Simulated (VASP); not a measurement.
Level of theory: PBE GGA, VASP's PBE PAW potentials (set 64) (plane waves; VASP).

The input files of a VASP run:

**POSCAR**
```
Se
6.7265090
  0.8407518670   0.4854082556   0.2398232129
 -0.8407518670   0.4854082556   0.2398232129
  0.0000000000  -0.9708166599   0.2398232129
Se
6
Direct
  0.8491400000   0.7259100000   0.0927300000
  0.1508600000   0.2740900000   0.9072700000
  0.0927300000   0.8491400000   0.7259100000
  0.9072700000   0.1508600000   0.2740900000
  0.7259100000   0.0927300000   0.8491400000
  0.2740900000   0.9072700000   0.1508600000
```

File KPOINTS:
```
Automatic mesh
0
Gamma
3 3 3
0 0 0
```

### INCAR
```
! general
SYSTEM = Se
PREC   = Normal
ENCUT  = 350
LREAL  = .FALSE.
LASPH  = .TRUE.

! electronic loop
EDIFF  = 1E-8
NELM   = 100
ALGO   = Normal

! smearing
ISMEAR = 0
SIGMA  = 0.01

! functional
GGA    = PE

! output
LWAVE  = .TRUE.
LCHARG = .FALSE.
```

POTCAR, in this order: Se_GW (PBE.64 set). Program: vasp_std.

Output

**OUTCAR**
```
 ion  position               nearest neighbor table
   1  0.849  0.726  0.093-   6 2.37   4 2.37
   2  0.151  0.274  0.907-   5 2.37   3 2.37
   3  0.093  0.849  0.726-   2 2.37   6 2.37
   4  0.907  0.151  0.274-   1 2.37   5 2.37
   5  0.726  0.093  0.849-   2 2.37   4 2.37
   6  0.274  0.907  0.151-   1 2.37   3 2.37
  LATTYP: Found a trigonal (rhomboedric) cell.
 ALAT       =     6.7265095399
 COS(alpha) =    -0.4137272044
 Subroutine PRICEL returns:
 Original cell was already a primitive cell.
 Subroutine GETGRP returns: Found  6 space group operations
The static configuration has the point symmetry S_6 .
The dynamic configuration has the point symmetry S_6 .
 Subroutine INISYM returns: Found  6 space group operations
 Subroutine IBZKPT returns following result:
 Found      6 irreducible k-points:

 Following reciprocal coordinates:
            Coordinates               Weight
  0.000000  0.000000  0.000000      1.000000
  0.333333 -0.000000 -0.000000      6.000000
  0.333333  0.333333 -0.000000      6.000000
 -0.333333  0.333333  0.000000      6.000000
  0.333333  0.333333  0.333333      2.000000
 -0.333333  0.333333  0.333333      6.000000
   k-points           NKPTS =      6   k-points in BZ     NKDIM =      6   number of bands    NBANDS=     22
   number of dos      NEDOS =    301   number of ions     NIONS =      6
   total plane-waves  NPLWV =  32768
   dimension x,y,z NGX =    32 NGY =   32 NGZ =   32
   dimension x,y,z NGXF=    64 NGYF=   64 NGZF=   64
   ions per type =               6
   PREC   = normal    normal or accurate (medium, high low for compatibility)
   ISTART =      0    job   : 0-new  1-cont  2-samecut
   ICHARG =      2    charge: 1-file 2-atom 10-const
   ISPIN  =      1    spin polarized calculation?
   LNONCOLLINEAR =      F non collinear calculations
   LSORBIT =      F    spin-orbit coupling
   INIWAV =      1    electr: 0-lowe 1-rand  2-diag
   ENCUT  =  350.0 eV  25.72 Ry    5.07 a.u.  10.26 10.26 10.26*2*pi/ulx,y,z
   NELM   =    100;   NELMIN=  2; NELMDL= -5     # of ELM steps
   EDIFF  = 0.1E-07   stopping-criterion for ELM
   LREAL  =      F    real-space projection
   NLSPLINE    = F    spline interpolate recip. space projectors
   LMAXMIX     =    2 max onsite mixed and CHGCAR
   VOSKOWN=      0    Vosko Wilk Nusair interpolation
   EDIFFG = 0.1E-06   stopping-criterion for IOM
   NSW    =      0    number of steps for IOM
   NBLOCK =      1;   KBLOCK =      1    inner block; outer block
   IBRION =     -1    ionic relax: 0-MD 1-quasi-New 2-CG
   NFREE  =      0    steps in history (QN), initial steepest desc. (CG)
   ISIF   =      2    stress and relaxation
   ISYM   =      2    0-nonsym 1-usesym 2-fastsym
   TEIN   =    0.0    initial temperature
   TEBEG  =    0.0;   TEEND  =   0.0 temperature during run
   SMASS  =  -3.00    Nose mass-parameter (am)
   PSTRESS=    0.0 pullay stress
   NELECT =      36.0000    total number of electrons
   EFERMI =   0.00;   METHOD = LEGACY
   ISMEAR =     0;   SIGMA  =   0.01  broadening in eV -4-tet -1-fermi 0-gaus
   IALGO  =     38    algorithm
   LDIAG  =      T    sub-space diagonalisation (order eigenvalues)
   IMIX   =      4    mixing-type and parameters
     AMIX     =   0.40;   BMIX     =  1.00
     AMIX_MAG =   1.60;   BMIX_MAG =  1.00
     AMIN     =   0.10
   GGA     = PE    functional components
   VOSKOWN =     0    Vosko Wilk Nusair interpolation
   LHFCALC =     F    Hartree Fock is set to
   LHFONE  =     F    Hartree Fock one center treatment
   AEXX    =    0.0000 exact exchange contribution
   IVDW    =     0    specifies the selected vdW correction
   LEPSILON=     F    determine dielectric tensor
   LRPA    =     F    only Hartree local field effects (RPA)
...
```

File OSZICAR:
```
       N       E                     dE             d eps       ncg     rms          rms(c)
DAV:   1     0.175749012553E+03    0.17575E+03   -0.11679E+04   264   0.989E+02
DAV:   2    -0.603148013179E+01   -0.18178E+03   -0.18011E+03   372   0.190E+02
DAV:   3    -0.206087710844E+02   -0.14577E+02   -0.14536E+02   318   0.629E+01
DAV:   4    -0.210833460546E+02   -0.47457E+00   -0.47408E+00   400   0.116E+01
DAV:   5    -0.210865009707E+02   -0.31549E-02   -0.31534E-02   328   0.986E-01    0.396E+00
DAV:   6    -0.209193730327E+02    0.16713E+00   -0.10640E-01   306   0.183E+00    0.231E+00
DAV:   7    -0.208511286169E+02    0.68244E-01   -0.20713E-01   362   0.247E+00    0.244E-01
DAV:   8    -0.208523029725E+02   -0.11744E-02   -0.18196E-02   318   0.771E-01    0.729E-02
DAV:   9    -0.208524592808E+02   -0.15631E-03   -0.89301E-04   352   0.181E-01    0.424E-02
DAV:  10    -0.208525032458E+02   -0.43965E-04   -0.15045E-04   332   0.689E-02    0.649E-03
DAV:  11    -0.208525085631E+02   -0.53173E-05   -0.18236E-05   336   0.234E-02    0.590E-03
DAV:  12    -0.208525086574E+02   -0.94277E-07   -0.50356E-06   362   0.124E-02    0.129E-03
DAV:  13    -0.208525088976E+02   -0.24023E-06   -0.82769E-07   344   0.489E-03    0.516E-04
DAV:  14    -0.208525089511E+02   -0.53463E-07   -0.78158E-08   330   0.149E-03    0.172E-04
DAV:  15    -0.208525089602E+02   -0.91727E-08   -0.13521E-08   280   0.609E-04
   1 F= -.20852509E+02 E0= -.20852509E+02  d E =-.792144E-41
```

OUTCAR:
```
------------------------ aborting loop because EDIFF is reached ----------------------------------------
  FORCE on cell =-STRESS in cart. coord.  units (eV):
  Direction    XX          YY          ZZ          XY          YZ          ZX
  --------------------------------------------------------------------------------------
  Total        1.8310195      1.8310194      1.2986122     -0.0000004     -0.0000003      0.0000000
  in kB       16.4140920     16.4140912     11.6413509     -0.0000033     -0.0000024      0.0000000
  external PRESSURE =      14.8231780 kB  Pullay stress =       0.0000000 kB
  volume of cell :      178.73
      direct lattice vectors                 reciprocal lattice vectors
     5.655325000  3.265103000  1.613173000     0.088412249  0.051044837  0.206632116
    -5.655325000  3.265103000  1.613173000    -0.088412249  0.051044837  0.206632116
     0.000000000 -6.530207000  1.613173000     0.000000000 -0.102089674  0.206632084
 POSITION                                       TOTAL-FORCE (eV/Angst)
 -----------------------------------------------------------------------------------
      0.69691      4.53715      2.69042         0.105281     -0.271329     -0.211503
     -0.69691     -4.53716      2.14910        -0.105281      0.271329      0.211503
     -4.27774     -1.66504      2.69042         0.182337      0.226840     -0.211503
      4.27774      1.66504      2.14910        -0.182337     -0.226840      0.211503
      3.58084     -2.87212      2.69042        -0.287618      0.044488     -0.211503
     -3.58084      2.87212      2.14910         0.287618     -0.044488      0.211503
 -----------------------------------------------------------------------------------
    total drift:                                0.000000     -0.000000     -0.000000
  FREE ENERGIE OF THE ION-ELECTRON SYSTEM (eV)
  ---------------------------------------------------
  free  energy   TOTEN  =       -20.8525089602 eV

  energy  without entropy=      -20.8525089602  energy(sigma->0) =      -20.85250896
```
(Selected blocks of OUTCAR.)

The structure comes from a computed database's Se entry (R-3); how it stands against other phases isn't given here. The cell was not relaxed at this level. The k-mesh is coarse (spacing up to 0.48 per Å, 2π included), so the numbers may not be converged in it.
